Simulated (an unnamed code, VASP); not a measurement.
**Cross-check of NbGe2P4 (NbGe2P4 bilayer, AB) between VASP and the unnamed code**

Aim: how closely do two programs agree when they are given the same cell, functional and k mesh? The structure shown is the start of the unnamed-code relaxation below; VASP solves that cell, so the two are compared at the walk's first step.

Calculated with the unnamed code; plane waves, with VASP 6.6.1 beside it; PBEsol with D3(BJ).

## 1. Set-up

The cell holds 14 atoms: 8 P, 4 Ge and 2 Nb. Cell: a = 3.580 Å, b = 3.580 Å, c = 72.623 Å, α = 90.0°, β = 90.0°, γ = 120.0°. Vacuum lies along c.

## 2. The unnamed code: relaxation, PBEsol with D3(BJ)

The unnamed code runs on its default PAW (the set named soft_2) files.

The two programs are compared at the cell with which this relaxation starts, whose forces are those of its first step.

input.yaml

```yaml
crystal:
  lattice:
    - [3.58, 0.0, 0.0]
    - [-1.79, 3.1003709455, 0.0]
    - [0.0, 0.0, 72.6226058694]
  atoms:
    - { symbol: P, position: [0.0, 0.0, 0.3566382628] }
    - { symbol: Ge, position: [0.3333333333, 0.6666666667, 0.3670147741] }
    - { symbol: P, position: [0.3333333333, 0.6666666667, 0.3973083717] }
    - { symbol: Nb, position: [0.0, 0.0, 0.4173032777], spin: 1.0 }
    - { symbol: P, position: [0.3333333333, 0.6666666667, 0.4372981838] }
    - { symbol: Ge, position: [0.3333333333, 0.6666666667, 0.4675917814] }
    - { symbol: P, position: [0.0, 0.0, 0.4779682926] }
    - { symbol: P, position: [0.3333333333, 0.6666666667, 0.5220317074] }
    - { symbol: Ge, position: [0.6666666667, 0.3333333333, 0.5324082186] }
    - { symbol: P, position: [0.6666666667, 0.3333333333, 0.5627018162] }
    - { symbol: Nb, position: [0.3333333333, 0.6666666667, 0.5826967223], spin: 1.0 }
    - { symbol: P, position: [0.6666666667, 0.3333333333, 0.6026916283] }
    - { symbol: Ge, position: [0.6666666667, 0.3333333333, 0.6329852259] }
    - { symbol: P, position: [0.3333333333, 0.6666666667, 0.6433617372] }
  periodic: [true, true, false]
magnetization:
  spin_polarized: true
kpoints:
  mp_grid: { grid: [12, 12, 1] }
hamiltonian:
  xc: pbesol
  dispersion: d3bj
scf:
  occupations: { method: fermi_dirac, width: 0.05 }
  convergence: { dr2_threshold: 1.0e-09 }
relax:
  f_tol: 0.004
  max_steps: 90
  cell: {}
output:
  write_potential: true
  write_density: true
  volumetric_format: npy
```

Started as:

```console
$ dft run input.yaml --threads 4 --pin off --max-ram 12288MiB --backend cpu --events-out ev --progress --plain --runs-dir out
```

Numbers of over 12 decimals in the logs are rounded to 6 here.

The log of the run:

```text
Warning: relax.cell: scf.convergence.dr2_threshold = 1e-9 eV is looser than the 1.47363297011e-10 eV advised for a relaxation that steers and ends on the stress (1e-10 eV for each atom of the cell: 14, times the square of relax.cell.stress_2d_tol = 0.05 N/m over 30.8 Å (the atoms' height at the walk's start and 5 Å past either face), 1.622e-2 GPa, over a crystal's default 0.05). What an SCF threshold leaves in a stress goes as its square root, and in the free energy as the threshold itself, and one threshold admits the most on a small cell: [figures from the program's tests cut] Set scf.convergence.dr2_threshold to 1.47363297011e-10 eV or tighter. [rest of the remark cut]
Engine: dft, x86_64-unknown-linux-gnu
Pseudopotentials: kind: paw
Pseudopotential: P, paw, valence charge 5, recommended cutoff 420 eV (normal), P.paw
Pseudopotential: Ge, paw, valence charge 14, recommended cutoff 420 eV (normal), Ge.paw
Pseudopotential: Nb, paw, valence charge 13, recommended cutoff 420 eV (normal), Nb.paw
Functional definition: PBEsol
  exchange = pbesol_x
  correlation = pbesol_c
Crystal: 14 atoms, lattice volume = 806.062 Å³
Basis set: ecut = 420 eV, 15501 PW (Γ), exchange–correlation on 48×48×972 points (8 copies of the dense FFT grid, shifted against one another)
Bands: 76, of which v1, the nominal top of the filled ones, is band 61 counted from 1 (60 counted from 0)
Symmetry: 6 space group operations
Space group: P3m1 (ITA 156), of the structure as read, at distance tolerance 9.3e-5 Å
Magnetic group: BNS 156.49 (UNI 1279), of the structure as read, at distance tolerance 9.3e-5 Å
k-points: 19 of 144 (time reversal used)
Non-local potential: P, projectors of the file, l = 0: 2, l = 1: 2, l = 2: 2
Non-local potential: Ge, projectors of the file, l = 0: 2, l = 1: 2, l = 2: 3, l = 3: 1
Non-local potential: Nb, projectors of the file, l = 0: 3, l = 1: 2, l = 2: 2, l = 3: 1
PAW form: soft (Blöchl's): semilocal exchange-correlation on the pseudo side does not see the compensation charge
PAW frozen core: P, regenerated for the run's functional, and the local potential with it (the file was generated under x = pbe(κ = 0.804, μ = 0.219515), c = pbe(β = 0.066725))
PAW frozen core: Ge, regenerated for the run's functional, and the local potential with it (the file was generated under x = pbe(κ = 0.804, μ = 0.219515), c = pbe(β = 0.066725))
PAW frozen core: Nb, regenerated for the run's functional, and the local potential with it (the file was generated under x = pbe(κ = 0.804, μ = 0.219515), c = pbe(β = 0.066725))
PAW one-centre angular grid: P, 110 points (default); XC on 64 Gauss nodes
PAW one-centre angular grid: Ge, 590 points (default); XC on 64 Gauss nodes
PAW one-centre angular grid: Nb, 590 points (default); XC on 64 Gauss nodes
Initial density: superposition of atomic densities (neutral atoms: chi_scale 0, normalization atom)
Starting moments: Σ|m| = 2 μB on 2 of 14 sites
Initial wavefunctions: pseudopotential atomic-orbital guess
Functional: x = pbesol(κ = 0.804, μ = 0.123457), c = pbesol(β = 0.046)
SCF iter   1: F=—  HF=-31933.164661 eV  |F-HF|=—  |Δ(HF+E_count)|=         —  Δρ=1.78e-2 (↑1.78e-2 ↓1.56e-2)  dr2=1.34e1  dr2_m=7.83e-2  M=1.134 μB ∫|m|=1.363 μB  β_m=0.30  ethr=3.10e-3  ⟨swp⟩=12.7  Hψ=18284  notcnv=0  defer=16
Mixer restart at iter 1: flushing history
preconditioner: auto → LDOS  [metal: Δε(μ)=0.017 eV  Ē_g=8.491 eV  σ=0.050 eV  W_gap=0.08  n_scr=46 (ndim 8)  ℏωp=10.6 eV  f_vac=0.658  D(μ)=4.81/eV (n_scr^D=24)]
spin=Collinear: LDOS preconditioning applied to the charge; magnetization (m = ρ↑ − ρ↓) channel mixes plain (no charge-response kernel on spin).
SCF iter   2: F=—  HF=-31931.035377 eV  |F-HF|=—  |Δ(HF+E_count)|=    2.13e0  Δρ=1.13e-2 (↑1.13e-2 ↓9.91e-3)  dr2=4.65e0  dr2_m=4.20e-2  M=1.051 μB ∫|m|=1.285 μB  β_m=0.50  ethr=3.10e-3  ⟨swp⟩=3.7  Hψ=6186  notcnv=0  defer=336
SCF iter   3: F=—  HF=-31930.281218 eV  |F-HF|=—  |Δ(HF+E_count)|=   7.54e-1  Δρ=2.72e-3 (↑2.65e-3 ↓2.72e-3)  dr2=1.07e-1  dr2_m=8.64e-3  M=0.855 μB ∫|m|=1.039 μB  β_m=0.63  ethr=3.10e-3  ⟨swp⟩=3.2  Hψ=4943  notcnv=0  defer=336
SCF iter   4: F=—  HF=-31930.341542 eV  |F-HF|=—  |Δ(HF+E_count)|=         —  Δρ=2.03e-3 (↑2.03e-3 ↓1.66e-3)  dr2=1.34e-2  dr2_m=2.37e-2  M=0.373 μB ∫|m|=0.506 μB  β_m=0.63  ethr=8.80e-5  ⟨swp⟩=4.4  Hψ=7514  notcnv=0  defer=284
[...]
SCF converged after 5 iterations
Magnetization: -0.0000 μB (61.0000 up, 61.0000 down)
Absolute magnetization: 0.0000 μB (∫|ρ↑−ρ↓|, with the PAW one-centre terms)
Spin contamination: 0.0000 ħ² per cell (⟨S²⟩ above its minimum at these occupations)
Per-site moments (μB) at R_I (Å): [(-2.2752465035554225e-8, 0.950272), (-2.3642880996583377e-8, 0.950272), (1.0132681627108401e-7, 0.950754), (-1.049346877985778e-6, 1.025978), (1.2046729087036085e-7, 0.949898), (-1.600091068075869e-8, 0.949898), (2.2468904451614128e-8, 0.953654), (1.98901664608454e-8, 0.950614), (-2.1293025107210322e-8, 0.950614), (1.2211775825718917e-7, 0.951662), (-1.2015017077499753e-6, 1.026189), (9.82151009267296e-8, 0.950584), (-2.6307389258899148e-8, 0.950388), (-2.5567392431068986e-8, 0.950388)]
Free energy (F): -31932.774622 eV
Harris-Foulkes:  -31932.774622 eV  (|F-HF|=4.19e-9)
Internal energy: -31932.737412 eV  (E = F + TS)
E sigma→0 (E₀):  -31932.756017 eV
Entropy (-TS):   -0.037210 eV (-2.658 meV/atom)
Fermi energy:    -5.595611 eV
--- Per-component energies (eV) ---
  E_band       = -2574.031802
  E_kinetic    = 1804.609998
  E_local      = -1292094.756503  (includes V_loc(G=0)·N_el)
  E_nonlocal   = 2201.119445
  E_hartree    = 644112.888323
  E_xc         = -1140.118213
  E_vxc        = -1173.767398  (∫ρ·V_xc dr)
  E_paw        = -18388.474553  (= ΣΔE_a)
  E_vpaw       = -1537.017518  (= ΣTr[D̂ρ^β])
  E_aug_tail   = 0.001222  (compensation charges beyond the density's cutoff)
  E_ewald      = 631572.204328
  E_disp       = -4.629390  (pairwise vdW)
  E_core_change = 4.417931  (= ΣΔE_core)
  E_smearing   = -0.037210  (= −TS)
  E_closure    = -0.000000  (closes the sum)
  Σ components = -31932.774622   (vs F -31932.774622, Δ=0.00e0)
--- Forces (eV/Å), atoms counted from 1 ---
  atom   1  P      0.00000000    -0.00000000    -0.00103303
  atom   2  Ge     0.00000000     0.00000000    -0.00017004
  atom   3  P      0.00000000    -0.00000000     0.00046427
  atom   4  Nb     0.00000000    -0.00000000     0.00133041
  atom   5  P      0.00000000    -0.00000000    -0.00215254
  atom   6  Ge     0.00000000     0.00000000     0.00064731
  atom   7  P      0.00000000    -0.00000000     0.00152200
  atom   8  P      0.00000000    -0.00000000    -0.00013911
  atom   9  Ge     0.00000000     0.00000000    -0.00264419
  atom  10  P      0.00000000    -0.00000000     0.00195573
  atom  11  Nb     0.00000000    -0.00000000     0.00017180
  atom  12  P      0.00000000    -0.00000000    -0.00073660
  atom  13  Ge    -0.00000000     0.00000000    -0.00027626
  atom  14  P      0.00000000    -0.00000000     0.00106062
  max |Σ_I F_I| component: 3.94e-7 eV/Å
--- 2D stress c σ (N/m, compression-positive) ---
        0.004315       0.000000       0.000000
        0.000000       0.004315       0.000000
        0.000000       0.000000       0.000000
  P = ½ c Tr σ = 0.0043 N/m
--- Band table (eV; the first three rows and the last of 38) ---
  k-point 0 ↑: bands = [... 57 lower, -5.8096, -5.7811, -5.7811, -5.2860, -4.5040, -2.8495, -2.7834, -2.5945, ... 11 higher]
  k-point 1 ↑: bands = [... 57 lower, -5.9883, -5.9526, -5.7059, -5.2206, -4.6467, -2.7881, -2.7475, -2.6041, ... 11 higher]
  k-point 2 ↑: bands = [... 57 lower, -6.3296, -6.2324, -5.8155, -5.3311, -5.1389, -3.2638, -3.0661, -3.0368, ... 11 higher]
  k-point 18 ↓: bands = [... 57 lower, -7.0712, -6.2854, -6.2577, -4.8962, -4.8115, -4.3073, -3.8924, -3.8881, ... 11 higher]
  the weakly bound empty levels are not read free of the cell's end (no_gap_told)
--- Relaxed structure (6 steps of the walk, 6 accepted, 1 SCFs on fresh bases) ---
  F+E_penalty+E_count = -31932.77462229 eV   max|allowed force component| = 2.644e-3 eV/Å   (the final SCF, on the basis selected at the relaxed cell)
  cell:  # Å, volume = 780.2011 Å³
    - [3.522103, 0, 0]
    - [-1.761051, 3.050231, 0]
    - [0, 0, 72.6226058694]
  atoms:
    - { symbol: P, position: [3.258837423575001e-17, -7.552537548908397e-19, 0.350174] }
    - { symbol: Ge, position: [0.333333, 0.666667, 0.365080] }
    - { symbol: P, position: [0.333333, 0.666667, 0.396818] }
    - { symbol: Nb, position: [4.144028104210821e-17, -7.552537548908418e-19, 0.416735] }
    - { symbol: P, position: [0.333333, 0.666667, 0.436456] }
    - { symbol: Ge, position: [0.333333, 0.666667, 0.468165] }
    - { symbol: P, position: [5.031422866913512e-17, -7.552537548908383e-19, 0.483310] }
    - { symbol: P, position: [0.333333, 0.666667, 0.516825] }
    - { symbol: Ge, position: [0.666667, 0.333333, 0.531756] }
    - { symbol: P, position: [0.666667, 0.333333, 0.563524] }
    - { symbol: Nb, position: [0.333333, 0.666667, 0.583257] }
    - { symbol: P, position: [0.666667, 0.333333, 0.603174] }
    - { symbol: Ge, position: [0.666667, 0.333333, 0.634906] }
    - { symbol: P, position: [0.333333, 0.666667, 0.649821] }
```

The job ended after 6.5 min (4 threads of Intel Xeon Platinum 8375C at 2.90GHz (Ice Lake), shared host; peak memory 3 GiB).

The column dr2 measures how far the density is from self-consistency, as an energy; F and HF (Harris–Foulkes) agree once it is small.

(Part 1 of 2 ends here.)

[Lines on the potential files, build, host, timing and source positions are cut from VASP's logs without a mark.]

[Logs are printed without paths, hosts, clocks, repeated set-up lines and the standing remarks that a program may print on its own settings, such as how far it seeks lower states.]

[Hosts, paths, dates, database ids (printed as entryN), source tags and the programs' standing remarks are cut or masked in the printed files.]

[VASP runs that did not converge can be left out without a line of their own.]
